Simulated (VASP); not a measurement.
# Cr in VASP: further runs, part 2 of 2

VASP 6.6.1. Earlier steps stand in the parts before.

## (4) Single point, LDA, collinear spin, ferromagnetic start

This run uses another cell than the first one.

INCAR reads:

```
SYSTEM = Cr
PREC     = Accurate       ! precision mode
ENCUT    = 520            ! plane-wave cutoff, eV
EDIFF    = 1E-7           ! SCF threshold, eV
ISMEAR   = -1             ! smearing method
SIGMA    = 0.1            ! smearing width, eV
LREAL    = .False.        ! projectors in reciprocal space
LASPH    = .True.         ! aspherical terms in the spheres
NELM     = 150            ! most SCF steps
ALGO     = Normal         ! electronic algorithm
ISIF     = 2              ! what is computed and relaxed
LWAVE    = .False.        ! write WAVECAR
LCHARG   = .False.        ! write CHGCAR
ISPIN    = 2              ! spin polarisation
MAGMOM   = 2.5            ! initial moments
LORBIT   = 11             ! projections on sites
LMAXMIX  = 4              ! l up to which the mixer works
GGA      = CA             ! functional
NBANDS   = 16             ! bands
```

KPOINTS reads:

```
regular mesh
0
Gamma
  7 7 1
  0 0 0
```

POSCAR reads:

```
Cr
1.0
    2.8670000000      0.0000000000      0.0000000000
    0.0000000000      2.8670000000      0.0000000000
    0.0000000000      0.0000000000     14.0000000000
Cr
1
Direct
    0.0000000000      0.0000000000      0.5000000000
```

Potentials or basis: VASP PAW LDA potentials, release 64 (Cr_pv).

Run with:

```
$ cat potpaw_LDA.64/Cr_pv/POTCAR > POTCAR
$ mpirun -np 1 vasp_std > vasp.out
```

OUTCAR:

```text
SYSTEM = Cr
   PREC = Accurate
   ENCUT = 520
   EDIFF = 1E-7
   ISMEAR = -1
   LREAL = .False.
   LASPH = .True.
   NELM = 150
   ISIF = 2
   ISPIN = 2
   LORBIT = 11
   GGA = CA

 ion  position               nearest neighbor table
   1  0.000  0.000  0.500-

  LATTYP: Found a simple tetragonal cell.
 ALAT       =     2.8670000000
 C/A-ratio  =     4.8831531217

  Lattice vectors:

 A1 = (   2.8670000000,   0.0000000000,   0.0000000000)
 A2 = (   0.0000000000,   2.8670000000,   0.0000000000)
 A3 = (   0.0000000000,   0.0000000000,  14.0000000000)

Analysis of symmetry for initial positions (statically):
=====================================================================
 Subroutine PRICEL returns:
 Original cell was already a primitive cell.

 Routine SETGRP: Setting up the symmetry group for a
 simple tetragonal supercell.

 Subroutine GETGRP returns: Found 16 space group operations
 (whereof 16 operations were pure point group operations)
 out of a pool of 16 trial point group operations.

The static configuration has the point symmetry D_4h.

Analysis of symmetry for dynamics (positions and initial velocities):
=====================================================================
 Subroutine PRICEL returns:
 Original cell was already a primitive cell.

 Routine SETGRP: Setting up the symmetry group for a
 simple tetragonal supercell.

 Subroutine GETGRP returns: Found 16 space group operations
 (whereof 16 operations were pure point group operations)
 out of a pool of 16 trial point group operations.

The dynamic configuration has the point symmetry D_4h.

Analysis of structural, dynamic, and magnetic symmetry:
=====================================================================
 Subroutine PRICEL returns:
 Original cell was already a primitive cell.

 Routine SETGRP: Setting up the symmetry group for a
 simple tetragonal supercell.

 Subroutine GETGRP returns: Found 16 space group operations
 (whereof 16 operations were pure point group operations)
 out of a pool of 16 trial point group operations.

The overall configuration has the point symmetry D_4h.

 Subroutine INISYM returns: Found 16 space group operations
 (whereof 16 operations are pure point group operations),
 and found     1 'primitive' translations

----------------------------------------------------------------------------------------

                                     Primitive cell

  volume of cell :     115.0756

  direct lattice vectors                    reciprocal lattice vectors
     2.867000000  0.000000000  0.000000000     0.348796652  0.000000000  0.000000000
     0.000000000  2.867000000  0.000000000     0.000000000  0.348796652  0.000000000
     0.000000000  0.000000000 14.000000000     0.000000000  0.000000000  0.071428571

  length of vectors
     2.867000000  2.867000000 14.000000000     0.348796652  0.348796652  0.071428571

  position of ions in fractional coordinates (direct lattice)
     0.000000000  0.000000000  0.500000000

  ion indices of the primitive-cell ions
   primitive index   ion index
                 1           1

[... 40 lines left out ...]
   total plane-waves  NPLWV =  62208
   dimension x,y,z NGX =    24 NGY =   24 NGZ =  108
   dimension x,y,z NGXF=    48 NGYF=   48 NGZF=  216
   ions per type =               1
   NGX,Y,Z   is equivalent  to a cutoff of  13.92, 13.92, 12.82 a.u.
   NGXF,Y,Z  is equivalent  to a cutoff of  27.83, 27.83, 25.65 a.u.
 SYSTEM =  Cr
   PREC   = accura    normal or accurate (medium, high low for compatibility)
   ISTART =      0    job   : 0-new  1-cont  2-samecut
   ICHARG =      2    charge: 1-file 2-atom 10-const
   ISPIN  =      2    spin polarized calculation?
   LNONCOLLINEAR =      F non collinear calculations
   LSORBIT =      F    spin-orbit coupling
   LASPH  =      T    aspherical Exc in radial PAW
   ENCUT  =  520.0 eV  38.22 Ry    6.18 a.u.   5.33  5.33 26.03*2*pi/ulx,y,z
   NELM   =    150;   NELMIN=  2; NELMDL= -5     # of ELM steps
   EDIFF  = 0.1E-06   stopping-criterion for ELM
   LREAL  =      F    real-space projection
   EDIFFG = 0.1E-05   stopping-criterion for IOM
   NSW    =      0    number of steps for IOM
   IBRION =     -1    ionic relax: 0-MD 1-quasi-New 2-CG
   NFREE  =      0    steps in history (QN), initial steepest desc. (CG)
   ISIF   =      2    stress and relaxation
   ISYM   =      2    0-nonsym 1-usesym 2-fastsym
   POTIM  = 0.5000    time-step for ionic-motion
   TEBEG  =    0.0;   TEEND  =   0.0 temperature during run
   PSTRESS=    0.0 pullay stress
   NELECT =      12.0000    total number of electrons
   NUPDOWN=      -1.0000    fix difference up-down
   EMIN   =  10.00;   EMAX   =-10.00  energy-range for DOS
   EFERMI =   0.00;   METHOD = LEGACY
   ISMEAR =    -1;   SIGMA  =   0.10  broadening in eV -4-tet -1-fermi 0-gaus
   EFERMI_NEDOS =   21; number of points for ismear=-14 and -15
   IALGO  =     38    algorithm
   IMIX   =      4    mixing-type and parameters
     AMIX     =   0.40;   BMIX     =  1.00
     AMIX_MAG =   1.60;   BMIX_MAG =  1.00
  volume/ion in A,a.u.               =     115.08       776.57
  Fermi-wavevector in a.u.,A,eV,Ry     =   0.770562  1.456151  8.078669  0.593765
  Thomas-Fermi vector in A             =   1.871792
   LORBIT       =     11    0 simple, 1 ext, 2 COOP (PROOUT), +10 PAW based schemes
   GGA     = CA    functional components
   LHFCALC =     F    Hartree Fock is set to
   AEXX    =    0.0000 exact exchange contribution
   IVDW    =     0    specifies the selected vdW correction
   LEPSILON=     F    determine dielectric tensor
   LRPA    =     F    only Hartree local field effects (RPA)
 spin polarized calculation
  energy-cutoff  :      520.00
  volume of cell :      115.08
 maximum number of plane-waves:      3133
 NGX is ok and might be reduce to    24
   NGX = 11   NGY = 11   NGZ = 53

 number of electron      11.9999992 magnetization       4.8350871

 Free energy of the ion-electron system (eV)
  ---------------------------------------------------
  ext. energy  EPLUGINS =         0.00000000
  ---------------------------------------------------
  free energy    TOTEN  =        -6.73285293 eV

  energy without entropy =       -6.68555205  energy(sigma->0) =       -6.70920249

 E-fermi :  -2.5210     XC(G=0):  -3.0833

 val. band max:       -2.5862561990   @ k =   0.1429   0.0000   0.0000
 cond. band min:      -2.4266944326   @ k =   0.0000   0.0000   0.0000
 fundamental gap:      0.1595617664
 Fermi energy:        -2.5210183196

 spin component 1

 k-point     1 :       0.0000    0.0000    0.0000
  band No.  band energies     occupation
      1     -45.8984      1.00000
      2     -45.8984      1.00000
      3     -45.8488      1.00000
      4      -7.2382      1.00000
      5      -4.8771      1.00000
      6      -3.8809      1.00000
[... 166 lines left out ...]
      2     -46.0282      1.00000
      3     -45.8211      1.00000
      4      -5.0298      1.00000
      5      -3.8675      1.00000
      6      -3.8099      1.00000
[... 8 lines left out ...]
     15       7.1638      0.00000
     16       7.9979      0.00000
 Fermi energy:        -2.5210183196

 spin component 2

 k-point     1 :       0.0000    0.0000    0.0000
  band No.  band energies     occupation
      1     -42.2579      1.00000
      2     -42.2579      1.00000
      3     -42.0718      1.00000
      4      -5.5563      1.00000
      5      -1.8507      0.00123
      6      -1.3209      0.00001
[... 167 lines left out ...]
      3     -42.0402      1.00000
      4      -2.3859      0.20560
      5      -0.7162      0.00000
      6      -0.6103      0.00000
[... 8 lines left out ...]
     15       8.0986      0.00000
     16       8.9641      0.00000

------------------------ aborting loop because EDIFF is reached ----------------------------------------

  FORCE on cell =-STRESS in cart. coord.  units (eV):
  Direction    XX          YY          ZZ          XY          YZ          ZX
  --------------------------------------------------------------------------------------
  -------------------------------------------------------------------------------------
  Total       -1.0147920     -1.0147920     -0.0059309      0.0000000      0.0000000      0.0000000
  in kB      -14.1287646    -14.1287646     -0.0825753      0.0000000      0.0000000      0.0000000
  external PRESSURE =      -9.4467015 kB  Pullay stress =       0.0000000 kB

 VOLUME and BASIS-vectors are now :
 -----------------------------------------------------------------------------
  energy-cutoff  :      520.00
  volume of cell :      115.08
      direct lattice vectors                 reciprocal lattice vectors
     2.867000000  0.000000000  0.000000000     0.348796652  0.000000000  0.000000000
     0.000000000  2.867000000  0.000000000     0.000000000  0.348796652  0.000000000
     0.000000000  0.000000000 14.000000000     0.000000000  0.000000000  0.071428571

 POSITION                                       TOTAL-FORCE (eV/Angst)
 -----------------------------------------------------------------------------------
      0.00000      0.00000      7.00000         0.000000      0.000000      0.000000
 -----------------------------------------------------------------------------------
    total drift:                                0.000000      0.000000      0.000000

  FREE ENERGIE OF THE ION-ELECTRON SYSTEM (eV)
  ---------------------------------------------------
  free  energy   TOTEN  =        -6.7328529306 eV

  energy  without entropy=       -6.6855520494  energy(sigma->0) =       -6.70920249

 total charge

# of ion       s       p       d       tot
------------------------------------------
    1        0.327   6.074   4.095  10.496

 magnetization (x)

# of ion       s       p       d       tot
------------------------------------------
    1        0.075   0.057   3.960   4.092
```

Wall time 95 s (1 thread of AMD EPYC 7R43 (Zen 3), shared host); peak memory 0.16 GiB.

What came out:

```yaml
Free_energy: -6.7329 eV
Net_moment: 4.84 μB per cell
Site_moments: Cr +4.09 μB
Valence_electrons_inside_the_program's_atomic_spheres: Cr 10.50
```

## (5) Overview

| spin | cell | gap on the mesh (eV) | moment (μB) |
| --- | --- | --- | --- |
| off | a = 2.780, b = 2.780, c = 14.000 Å, 1 atom | none | - |
| collinear, ferromagnetic start | a = 2.659, b = 2.659, c = 14.000 Å, 1 atom | none | 4.01 |
| collinear, ferromagnetic start | a = 2.867, b = 2.867, c = 14.000 Å, 1 atom | none | 4.84 |

Alike in all rows: task single point; level LDA; potentials or basis VASP PAW LDA potentials, release 64 (Cr_pv); k mesh 7 × 7 × 1; cutoff (eV) 520; smearing fermi-dirac 0.1 eV.

Absolute energies hang on the potentials; compare differences alone.
